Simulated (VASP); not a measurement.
Here is the system:

```xyz
4
Lattice="3.4450 0.0000 0.0000 -1.7225 2.9835 0.0000 0.0000 0.0000 5.7630" Properties=species:S:1:pos:R:3 pbc="T T T"
Fe     0.0000     0.0000     0.0000
Fe     0.0000     0.0000     2.8815
S      0.0000     1.9890     1.4407
S      1.7225     0.9945     4.3223
```
Starting moments (μB, in the order of the record's atoms Fe Fe S S): 4.0 4.0 0.0 0.0.

These are PBE GGA, VASP's PBE PAW potentials (set 64) (plane waves; VASP 6.6.1) values and carry that method's errors. Numerical set-up: 300 eV cut-off, 6×6×3 Γ-centred mesh, Gaussian smearing of 0.14 eV, potentials Fe S.

At this cut-off the stress carries a Pulay error, which pulls relaxed volumes low. Energy and stress use the plane-wave basis of the starting cell. The moments were started parallel, and other spin orders were not tried in this run.

The ions, cell shape and volume are relaxed. Which structure does the run end with?

```xyz
4
Lattice="3.3074 0.0000 0.0000 -1.6537 2.8643 0.0000 0.0000 0.0000 5.5118" Properties=species:S:1:pos:R:3 pbc="T T T"
Fe     0.0000     0.0000     0.0000
Fe     0.0000     0.0000     2.7559
S      0.0000     1.9095     1.3780
S      1.6537     0.9548     4.1339
```
Space group P6_3/mmc (194), at a tolerance of 0.03 Å. The cell ends with 3.72 μB, on the sites 1.81 1.81 0.03 0.03 μB.

How do energy and volume change from the first to the last step?

The energy (σ→0) changes by -59.7 meV/atom and the volume by -11.8 %, in 10 ionic steps.

The structure comes from a measured FeS entry (P6_3/mmc) of the Crystallography Open Database, whose conditions weren't checked. This run relaxes it. Symmetry was kept, so distortions that lower it aren't found. The k-mesh is coarse (spacing up to 0.38 per Å, 2π included), so the numbers may not be converged in it. The run is one of a series of settings (EDIFFG = -0.01, IBRION = 2, ISIF = 3, NSW = 50 against the base run), some of them coarse on purpose.
